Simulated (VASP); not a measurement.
# 2H-MoS2 3 layers, 2H (AA') in VASP

Aim: model 2H-MoS2 3 layers, 2H (AA') by a slab and find how far its highest filled level lies below the vacuum.

Calculated with VASP 6.6.1; LDA, no spin polarisation; plane waves and PAW (S, Mo).

Report form: the programs' logs are mostly left out.

## 1. The structure

The cell holds 9 atoms: 6 S and 3 Mo. Cell: a = 3.180 Å, b = 3.180 Å, c = 33.788 Å, α = 90.0°, β = 90.0°, γ = 120.0°. Vacuum lies along c.

As a file:

```xyz
9
Lattice="3.1800 0.0000 0.0000 -1.5900 2.7540 0.0000 0.0000 0.0000 33.7878" Properties=species:S:1:pos:R:3
S     0.0000    1.8360    9.0000
S     0.0000    1.8360   12.2626
S     0.0000    0.0000   15.2626
S     0.0000    0.0000   18.5252
S     0.0000    1.8360   21.5252
S     0.0000    1.8360   24.7878
Mo    0.0000    0.0000   10.6313
Mo    0.0000    1.8360   16.8939
Mo    0.0000    0.0000   23.1565
```

## 2. Relaxing the slab

The sheet's cell relaxes in its plane with the atoms, while the vacuum is kept.

File INCAR:

```
SYSTEM = MoS2
PREC = Normal
ENCUT = 400
EDIFF = 1E-05
NELM = 120
ISMEAR = -1
SIGMA = 0.05
LREAL = .FALSE.
ALGO = Fast
GGA = CA
NBANDS = 36
LASPH = .TRUE.
LORBIT = 11
LWAVE = .FALSE.
LCHARG = .FALSE.
KPAR = 4
IBRION = 2
NSW = 40
ISIF = 3
EDIFFG = -0.02
POTIM = 0.4
IDIPOL = 3
LDIPOL = .TRUE.
DIPOL = 0.5 0.5 0.5
LATTICE_CONSTRAINTS = .TRUE. .TRUE. .FALSE.
```

File POSCAR:

```
MoS2
1.0
    3.1800000000      0.0000000000      0.0000000000
   -1.5900000000      2.7539607840      0.0000000000
    0.0000000000      0.0000000000     33.7877932140
S Mo
6 3
Direct
    0.3333333333      0.6666666667      0.2663683876
    0.3333333333      0.6666666667      0.3629298208
    0.0000000000      0.0000000000      0.4517192834
    0.0000000000      0.0000000000      0.5482807166
    0.3333333333      0.6666666667      0.6370701792
    0.3333333333      0.6666666667      0.7336316124
    0.0000000000      0.0000000000      0.3146491042
    0.3333333333      0.6666666667      0.5000000000
    0.0000000000      0.0000000000      0.6853508958
```

File KPOINTS:

```
Automatic mesh
0
Gamma
12 12 1
0 0 0
```

PAW data sets: S and Mo (LDA family, release 64).

Command:

```sh
> mpirun -np 4 vasp_std
```

Run time: 8.8 min. Hardware: 4 MPI ranks of Intel Xeon Platinum 8488C (Sapphire Rapids), shared host; peak memory 1 GiB; 35 min of CPU time.

This run has no spin polarisation, although Mo can carry a moment. The gap is read on the k-mesh alone, so it is an upper bound where the band edges lie off the mesh. The data set Mo keeps the semicore shell frozen, which is cheaper and a little less accurate. The run keeps the 12 symmetry operations of its start, so it cannot find a distortion of lower symmetry.

Step by step (22 of 40):

| step | energy less that of the first step (eV) | largest force (eV/Å) | pressure (GPa) | volume (Å³) |
| --- | --- | --- | --- | --- |
| 1 | 0.0000 | 1.7021 | -6.81 | 295.90 |
| 3 | -0.5236 | 0.4154 | -0.31 | 279.23 |
| 5 | -0.5642 | 0.1777 | -0.01 | 281.71 |
| 7 | -0.5768 | 0.0896 | 0.10 | 284.36 |
| 8 | -0.5766 | 0.0620 | -0.45 | 285.65 |
| 10 | -0.5775 | 0.0233 | -0.18 | 284.95 |
| 12 | -0.5776 | 0.0243 | -0.18 | 284.97 |
| 14 | -0.5785 | 0.0651 | -0.16 | 285.02 |
| 16 | -0.5796 | 0.2210 | -0.07 | 285.22 |
| 18 | -0.5797 | 0.1799 | -0.10 | 285.17 |
| 20 | -0.5799 | 0.1733 | -0.09 | 285.18 |
| 21 | -0.5802 | 0.1673 | -0.09 | 285.20 |
| 23 | -0.5818 | 0.1561 | -0.09 | 285.29 |
| 25 | -0.5855 | 0.2238 | -0.08 | 285.66 |
| 27 | -0.5923 | 0.0286 | -0.10 | 285.56 |
| 29 | -0.5932 | 0.0871 | -0.11 | 285.50 |
| 31 | -0.5932 | 0.0754 | -0.11 | 285.51 |
| 33 | -0.5939 | 0.0632 | 0.00 | 285.11 |
| 34 | -0.5940 | 0.0582 | 0.05 | 284.92 |
| 36 | -0.5944 | 0.0228 | -0.05 | 285.19 |
| 38 | -0.5944 | 0.0236 | -0.05 | 285.19 |
| 40 | -0.5944 | 0.0068 | -0.01 | 285.19 |

```
cell as run  before  after  change
      a (Å)   3.180  3.122  -1.8 %
      b (Å)   3.180  3.122  -1.8 %
```

The atoms that moved most (Å, along periodic axes as changes of fractional coordinates times the final cell, across vacuum about the mean position):

| atom | dx | dy | dz | length |
| --- | --- | --- | --- | --- |
| S1 | 0.000 | 0.000 | 0.289 | 0.289 |
| S6 | 0.000 | 0.000 | -0.289 | 0.289 |
| Mo7 | 0.000 | 0.000 | 0.214 | 0.214 |
| Mo9 | 0.000 | 0.000 | -0.214 | 0.214 |
| S5 | 0.000 | 0.000 | -0.142 | 0.142 |
| S2 | 0.000 | 0.000 | 0.142 | 0.142 |
| S4 | 0.000 | 0.000 | -0.073 | 0.073 |
| S3 | 0.000 | 0.000 | 0.073 | 0.073 |

The relaxed structure:

```xyz
9
Lattice="3.1219 0.0000 0.0000 -1.5609 2.7036 0.0000 0.0000 0.0000 33.7878" Properties=species:S:1:pos:R:3
S     0.0000    1.8024    9.2894
S     0.0000    1.8024   12.4044
S     0.0000    0.0000   15.3352
S     0.0000    0.0000   18.4526
S     0.0000    1.8024   21.3834
S     0.0000    1.8024   24.4984
Mo    0.0000    0.0000   10.8452
Mo    0.0000    1.8024   16.8939
Mo    0.0000    0.0000   22.9426
```

This step gave:

| Property | Result |
| --- | --- |
| electronic cycles | 221 |
| electrons | 54 |
| free energy (TOTEN) | -73.3564 eV |
| Fermi energy | 1.198 eV |
| metallic | no |
| dipole moment | 0, 0, 0 e·Å |
| gap on the k-mesh | 0.9913 eV |
| least direct gap on the k-mesh | 1.804 eV |

The run ended after 40 ionic steps, 0.594 eV below its first step, once forces and stress met EDIFFG = -0.02.

## 3. Potential and states of the slab

A static run writes the electrostatic potential without exchange and correlation (LVHAR), which is flat in the vacuum and gives the level to count from. The dipole correction cancels the field that unlike faces would set up across the vacuum.

File INCAR:

```
SYSTEM = MoS2
PREC = Normal
ENCUT = 340
EDIFF = 1E-06
NELM = 120
ISMEAR = -1
SIGMA = 0.05
LREAL = .FALSE.
ALGO = Fast
GGA = CA
NBANDS = 49
LASPH = .TRUE.
LORBIT = 11
LWAVE = .FALSE.
LCHARG = .TRUE.
IDIPOL = 3
LDIPOL = .TRUE.
DIPOL = 0.5 0.5 0.5
LVHAR = .TRUE.
LVACPOTAV = .TRUE.
LELF = .TRUE.
NEDOS = 1500
```

File POSCAR:

```
MoS2
1.0
    3.1218955530      0.0000000000      0.0000000000
   -1.5609477765      2.7036408568      0.0000000000
    0.0000000000      0.0000000000     33.7877932140
S Mo
6 3
Direct
    0.3333333333      0.6666666667      0.2749325444
    0.3333333333      0.6666666667      0.3671274950
    0.0000000000      0.0000000000      0.4538681334
    0.0000000000      0.0000000000      0.5461318666
    0.3333333333      0.6666666667      0.6328725050
    0.3333333333      0.6666666667      0.7250674556
    0.0000000000      0.0000000000      0.3209793731
    0.3333333333      0.6666666667      0.5000000000
    0.0000000000      0.0000000000      0.6790206269
```

KPOINTS is that of step 2.

Command:

```sh
> mpirun -np 4 vasp_std
```

The job ended after 51 s (4 MPI ranks; peak memory 0.59 GiB; 3.3 min of CPU time).

Numbers from this step:

```yaml
electronic_cycles: 22
free_energy_toten: -73.3443 eV
vacuum_levels: 6.284, 6.284 eV
ionisation_potentials_of_the_upper_and_lower_face: 5.536, 5.536 eV
electron_affinities_of_the_upper_and_lower_face: 4.544, 4.544 eV
```

The density of states has structure finer than the step of the table below, so its rows give means over 1 eV, whole bins alone (the curve runs from -12.0 to 8.88 eV). Peaks (eV: height): total -3.8: 13.0, -2.5: 10.4, -1.4: 11.1, 2.3: 14.2; S s -4.4: 0.404, 2.3: 0.210, 7.6: 0.277, 8.3: 0.249; S p -5.8: 3.22, -4.5: 3.06, -3.8: 4.45, -2.4: 4.11; Mo s -4.4: 0.567, 6.7: 0.498, 7.6: 0.565, 8.0: 0.465; Mo p -2.1: 0.505, -1.4: 0.405, 8.0: 0.401, 8.4: 0.523.

Means over bins of 0.077 eV. The density of states by energy, zero at the valence-band top; means over each step; values in states/eV/cell:

```csv
energy (eV),total,S s,S p,Mo s,Mo p,Mo d
-8,0,0,0,0,0,0
-7,0.766,0.0108,0.233,0.0838,0.0162,0.119
-6,7.47,0.0782,2.35,0.333,0.226,1.84
-5,5.10,0.154,1.65,0.174,0.187,1.24
-4,8.87,0.206,2.97,0.237,0.289,2.66
-3,6.31,0.0808,2.19,0.0390,0.216,2.18
-2,7.63,0.102,3.10,0.0385,0.427,1.79
-1,5.56,0.0483,1.29,0.0410,0.168,2.78
0,0.220,0.00533,0.0589,0.00518,0.00227,0.107
1,1.83,0.0297,0.257,0.0180,0.0186,1.07
2,11.6,0.140,2.06,0.0792,0.118,6.90
3,5.89,0.113,1.31,0.0125,0.0633,2.92
4,4.29,0.123,1.12,0.00300,0.0169,2.02
5,0.614,0.0205,0.0803,0.0128,0.00149,0.176
6,2.74,0.0410,0.110,0.318,0.112,0.175
7,4.80,0.114,0.233,0.370,0.216,0.245
8,7.17,0.226,0.402,0.413,0.360,0.362
```

The planar average of the electrostatic potential oscillates, so the rows of the table below give means over windows of 1 Å about each position, cut where the curve ends. Its maxima inside the range that stand out by 2 % of the span (Å: eV): 10.1: -6.27, 11.6: -6.21, 13.8: 4.10, 16.2: -6.21, 17.6: -6.21, 20.0: 4.10, 22.2: -6.21, 23.7: -6.27. Its minima: 9.3: -15.8, 10.9: -9.70, 12.4: -15.8, 15.3: -15.7, 16.9: -9.71, 18.5: -15.7, 21.4: -15.8, 22.9: -9.70, 24.5: -15.8.

Zero at the Fermi level. Planar average of the electrostatic potential against height; means over each step:

height (Å), planar average of the electrostatic potential (eV) and a bar from the least value:
```
        0        5.1 ##############################
        1        5.1 ##############################
        2        5.1 ##############################
        3        5.1 ##############################
        4        5.1 ##############################
        5        5.1 ##############################
        6        5.1 ##############################
        7        5.0 ##############################
        8        3.7 ###########################
        9      -10.1 ##
       10       -8.8 ####
       11       -8.7 ####
       12      -11.1 
       13       -4.7 ############
       14        3.4 ###########################
       15       -9.4 ###
       16       -9.0 ####
       17       -8.8 ####
       18      -10.7 #
       19       -5.6 ##########
       20        3.5 ###########################
       21       -8.6 #####
       22       -9.4 ###
       23       -8.9 ####
       24      -10.4 #
       25       -6.4 #########
       26        4.4 #############################
       27        5.1 ##############################
       28        5.1 ##############################
       29        5.1 ##############################
       30        5.1 ##############################
       31        5.1 ##############################
       32        5.1 ##############################
       33        5.1 ##############################
```

Density of states in the PAW spheres, an atom over height of the layer and energy from the Fermi level.

Ten even steps from '0' (0.00 states/eV) to '9' (1.28 states/eV), each cell a mean:
```
000000000
000000000
000000000
000000000
030030030
291292192
393393393
343343343
564464465
474484474
252252252
262262262
494494494
473363374
373363373
131232131
121131121
373363373
263363362
121121121
000000000
000000000
```
Columns: height of the layer (Å) from 9.3 to 24.5 (not evenly spaced); rows upwards: energy from the Fermi level (eV) from -7.9 to 0.5.

Electrostatic potential energy in the ca plane at fractional y = 0.667, with atoms of S and Mo within 0.2 Å of it. With pseudopotentials it is smooth inside the atoms' cores, unlike the true potential.

Ten even steps from '0' (-69 eV) to '9' (6 eV), each cell a mean:
```
99999999999999999999998777899999999888899999
99999999999999999999998777899999999888899999
99999999999999999998888888888899999988888788
99999999999999999974258888863379999999876667
99999999999999999940006899710038999999865557
99999999999999999840006899710028999999765557
99999999999999999973148888851269999999876667
99999999999999999998888888888899999998887788
```
Columns run along c (16.0 Å, from fractional 0.06 to 0.53 of the cell; values clipped at the 3rd and 97th percentile), rows up along a (3.1 Å). Atoms in or near the plane, at fractional coordinates: S at (0.27, 0.33), S at (0.37, 0.33), Mo at (0.50, 0.33).

Valence density in the ca plane at fractional y = 0.667, with atoms of S and Mo within 0.2 Å of it. It is the smooth field of the valence electrons, not physical close to the nuclei.

Ten even steps from '0' (0.0 e/Å³) to '9' (1.1 e/Å³), each cell a mean:
```
00000000000000000001222343222110001345432223
00000000000000000001122343222100001355432223
00000000000000000023443333344421001234333333
00000000000000000258995323589963100112346654
00000000000000001498497323695695100012368975
00000000000000001497388323693695100012368975
00000000000000000269996323599973100112356754
00000000000000000124553333345431001233333433
```
Columns run along c (16.0 Å, from fractional 0.06 to 0.53 of the cell), rows up along a (3.1 Å). Atoms in or near the plane, at fractional coordinates: S at (0.27, 0.33), S at (0.37, 0.33), Mo at (0.50, 0.33).

ELF in the ca plane at fractional y = 0.667, with atoms of S and Mo within 0.2 Å of it. It is the smooth field of the valence electrons, not physical close to the nuclei.

Values, 5 rows by 16 columns, each cell a mean:
```
0.00 0.00 0.00 0.00 0.01 0.03 0.10 0.27 0.17 0.17 0.26 0.09 0.46 0.75 0.46 0.42
0.00 0.00 0.00 0.00 0.01 0.15 0.47 0.65 0.33 0.31 0.64 0.37 0.30 0.66 0.33 0.29
0.00 0.00 0.00 0.00 0.01 0.42 0.88 0.71 0.52 0.49 0.70 0.79 0.09 0.27 0.11 0.09
0.00 0.00 0.00 0.00 0.03 0.45 0.91 0.61 0.53 0.50 0.61 0.84 0.08 0.21 0.09 0.07
0.00 0.00 0.00 0.00 0.00 0.25 0.68 0.78 0.42 0.40 0.77 0.55 0.22 0.55 0.25 0.22
```
Columns run along c (16.0 Å, from fractional 0.06 to 0.53 of the cell), rows up along a (3.1 Å). Atoms in or near the plane, at fractional coordinates: S at (0.27, 0.33), S at (0.37, 0.33), Mo at (0.50, 0.33).

The map of layer states is cut here 0.5 eV above the Fermi level, so it leaves out the states above that.

The vacuum level lies 5.54 eV above the highest filled level at the upper face; both faces agree, as the slab has next to no dipole.

The program found no field-free point at its default tolerance, but its printed level agrees with the flat part of the planar average.

## 4. The slab in a field, field -0.1

A field across the slab, with the atoms held, gives the electronic response: the dipole changes linearly with the field, and the energy has a linear term from the slab's own dipole and a quadratic one from its polarisability.

File INCAR:

```
SYSTEM = MoS2
PREC = Normal
ENCUT = 340
EDIFF = 1E-06
NELM = 120
ISMEAR = -1
SIGMA = 0.05
LREAL = .FALSE.
ALGO = Fast
GGA = CA
NBANDS = 36
LASPH = .TRUE.
LORBIT = 11
LWAVE = .FALSE.
LCHARG = .FALSE.
KPAR = 4
IDIPOL = 3
LDIPOL = .TRUE.
DIPOL = 0.5 0.5 0.5
EFIELD = -0.1
LVHAR = .TRUE.
```

POSCAR is that of step 3.

KPOINTS is that of step 3.

Command:

```sh
> mpirun -np 4 vasp_std
```

The job ended after 46 s (4 MPI ranks; peak memory 0.81 GiB; 3 min of CPU time).

This step gave:

| Quantity | Value |
| --- | --- |
| electronic cycles | 25 |
| free energy (TOTEN) | -73.3479 eV |
| Fermi energy | 1.196 eV |
| dipole moment | 0, 0, -0.07266 e·Å |
| gap on the k-mesh | 0.9745 eV |
| least direct gap on the k-mesh | 1.686 eV |

The planar average of the electrostatic potential oscillates, so the rows of the table below give means over windows of 2 Å about each position, cut where the curve ends. Its maxima inside the range that stand out by 2 % of the span (Å: eV): 6.9: 4.84, 10.1: -6.36, 11.6: -6.29, 13.8: 4.06, 16.2: -6.21, 17.6: -6.20, 20.0: 4.14, 22.2: -6.13, 23.7: -6.18, 33.4: 5.96. Its minima: 0.4: 4.22, 9.3: -15.9, 10.9: -9.78, 12.4: -15.8, 15.3: -15.7, 16.9: -9.71, 18.5: -15.7, 21.4: -15.7, 22.9: -9.61, 24.5: -15.7.

Zero at the Fermi level. The planar average of the electrostatic potential by height; means over each step:

height (Å), planar average of the electrostatic potential (eV) and a bar from the least value:
```
        0        4.4 ###########################
        2        4.4 ###########################
        4        4.6 ############################
        6        4.8 ############################
        8        1.6 ######################
       10      -10.5 
       12      -10.2 
       14        0.8 #####################
       16      -10.5 
       18      -10.3 
       20        1.0 #####################
       22      -10.4 
       24      -10.3 
       26        3.4 ##########################
       28        5.4 #############################
       30        5.6 ##############################
       32        5.8 ##############################
```

VASP counts the dipole in electrons times Å, so a positive number points the physical dipole along −c. A positive EFIELD is likewise a physical field along −c.

Energy at zero smearing: -73.34792 eV.

## 5. The slab in a field, field 0.1

Edit INCAR of step 4 so:

```diff
@@ -19,3 +19,3 @@
 DIPOL = 0.5 0.5 0.5
-EFIELD = -0.1
+EFIELD = 0.1
 LVHAR = .TRUE.
```

POSCAR is that of step 4.

KPOINTS is that of step 4.

Command:

```sh
> mpirun -np 4 vasp_std
```

Wall time 39 s (4 MPI ranks); peak memory 0.81 GiB.

This step gave:

* dipole moment: 0, 0, 0.07265 e·Å
* gap on the k-mesh: 0.9746 eV
* least direct gap on the k-mesh: 1.687 eV

The planar average of the electrostatic potential oscillates, so the rows of the table below give means over windows of 1 Å about each position, cut where the curve ends. Its maxima inside the range that stand out by 2 % of the span (Å: eV): 0.4: 5.96, 10.1: -6.18, 11.6: -6.13, 13.8: 4.14, 16.2: -6.20, 17.6: -6.21, 20.0: 4.06, 22.2: -6.29, 23.7: -6.36, 26.9: 4.84. Its minima: 9.3: -15.7, 10.9: -9.61, 12.4: -15.7, 15.3: -15.7, 16.9: -9.71, 18.5: -15.7, 21.4: -15.8, 22.9: -9.78, 24.5: -15.9, 33.4: 4.22.

Zero at the Fermi level. Table of planar average of the electrostatic potential by height; means over each step:

| height (Å) | planar average of the electrostatic potential (eV) |
| --- | --- |
| 0 | 5.69 |
| 1 | 5.90 |
| 2 | 5.80 |
| 3 | 5.70 |
| 4 | 5.60 |
| 5 | 5.50 |
| 6 | 5.40 |
| 7 | 5.24 |
| 8 | 3.84 |
| 9 | -9.98 |
| 10 | -8.68 |
| 11 | -8.64 |
| 12 | -11.1 |
| 13 | -4.66 |
| 14 | 3.47 |
| 15 | -9.36 |
| 16 | -9.04 |
| 17 | -8.81 |
| 18 | -10.7 |
| 19 | -5.63 |
| 20 | 3.47 |
| 21 | -8.63 |
| 22 | -9.46 |
| 23 | -8.94 |
| 24 | -10.4 |
| 25 | -6.53 |
| 26 | 4.23 |
| 27 | 4.82 |
| 28 | 4.76 |
| 29 | 4.66 |
| 30 | 4.56 |
| 31 | 4.46 |
| 32 | 4.36 |
| 33 | 4.27 |

Energy at zero smearing: -73.34792 eV.

## 6. Putting the energies together

This step: slab, LDA; plane waves and PAW (VASP 6.6.1).

No new run; the numbers come from the runs before.

Numbers from this step:

* polarisability per area of the slab or monolayer: 1.240 Å
* ionisation potential at the upper face: 5.536 eV

VASP counts both for electrons: a positive EFIELD is a field along -c, and a positive dipole, in electrons times A, points along -c. Field, by row:

| EFIELD (eV/Å) | dipole along z (e Å) | energy change (eV) |
| --- | --- | --- |
| -0.1 | -0.07266 | -0.003635 |
| 0 | 0 | 0 |
| 0.1 | 0.07265 | -0.003635 |

The polarisability is the slope of the dipole against the field, as a volume for each unit of area.

## 7. Summary of results

```yaml
ionisation_potential_of_the_clean_slab: 5.54 eV
polarisability_per_area_of_the_slab_or_monolayer: 1.24 Å
```

What this shows: The ionisation potential is 5.54 eV at both faces. The atom that ends on top (S) moved inwards by 0.29 Å, counted from the mean of all atoms. Semilocal band edges put the ionisation potential too low and the gap too small. The slab has a gap, so the level below the vacuum is counted from the highest filled level.

[Lines on the potential files, build, host, timing and source positions are cut from VASP's logs without a mark.]

[Logs are printed without paths, hosts, clocks, repeated set-up lines and the standing remarks that a program may print on its own settings, such as how far it seeks lower states.]

[Hosts, paths, dates, database ids (printed as entryN), source tags and the programs' standing remarks are cut or masked in the printed files.]

[Runs that stopped without an error message from VASP are left out.]

[In band tables of VASP the shares of atoms and orbitals are scaled to a sum of 1 inside the atoms' spheres.]
